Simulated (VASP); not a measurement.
## NaB3: pressure against volume, fitted and tested on a withheld row

System: NaB3, 1 Na and 3 B in the cell, space group P-6m2. From the study “NaB3 with revPBE + D3: from relaxation to properties”.

Method: revPBE with D3; plane waves and PAW (Na_pv, B); invented cell (VASP 6.6.1). Settings shared by all rows: PAW datasets (Na_pv, B), PAW release PBE 64, 8×8×5 k-mesh, ENCUT 420 eV, ISMEAR 0, SIGMA 0.05 eV. The k-sampling is coarse for a metal, so the Fermi level, pressures and the shape of the cell carry errors. On so coarse a mesh, imaginary modes of a metal may be numerical noise or a true instability. All values are for a static lattice at zero temperature.

Each row is one run; the cell is scaled evenly and the fractional positions agree within 0.0002.

The table, with one value held back:

```csv
volume (Å³/atom),pressure (GPa)
11.812,6.67
12.063,4.27
12.314,?
12.566,0.03
12.817,-1.83
13.068,-3.53
13.32,-5.08
```

**Question.** Fit the rows given and predict the pressure at volume = 12.314 Å³/atom.

**Law.** The bulk modulus is B = −dP/d ln V, and it changes with volume, so the pressure is fitted as a parabola in u = ln(V/12.566). In symbols, P = c0 + c1 u + c2 u², with pressure in GPa.

**Fit.** Least squares on 6 rows gives c0 = 0.028212, c1 = -97.2012 and c2 = 163.53.

```csv
volume (Å³/atom),u,computed,fit,computed − fit
11.812,-0.061879,6.67,6.669,0.001
12.063,-0.040852,4.27,4.272,-0.002
12.566,0,0.03,0.028,0.002
12.817,0.019778,-1.83,-1.830,0.000
13.068,0.039172,-3.53,-3.528,-0.002
13.32,0.058272,-5.08,-5.081,0.001
```

At V = 12.566, where u = 0, the slope gives B = −dP/d ln V = 97.2 GPa. The fit crosses zero pressure at u = 2.9e-4, V = 12.57 Å³/atom.

Shape and fractional positions are held, so this modulus can lie above that of a cell free to relax.

**Prediction.** At volume = 12.314 Å³/atom, u = -0.020258, so the law predicts 2.064 GPa. The computed value is 2.06 GPa, within one unit of its last digit of the prediction. The row lies between fitted rows, so this is an interpolation. The miss is of the size of the rounding of the printed values.

Measured cost of this study's runs, whether or not they are used above (VASP, SCF, revPBE with dispersion, NaB3, 4 atoms, k-mesh 8×8×5, cutoff 420 eV): 6 runs, 6.6 to 9.2 s each, on 2 MPI ranks of Intel Xeon 6975P-C (Granite Rapids), shared host.

[Lines on the potential files, build, host, timing and source positions are cut from VASP's logs without a mark.]

[Logs are printed without paths, hosts, clocks, repeated set-up lines and the standing remarks that a program may print on its own settings, such as how far it seeks lower states.]

[Hosts, paths, dates, database ids (printed as entryN), source tags and the programs' standing remarks are cut or masked in the printed files.]

[A measured line is paired with the nearest computed mode of its activity, which favours agreement.]

[In band tables of VASP the shares of atoms and orbitals are scaled to a sum of 1 inside the atoms' spheres.]
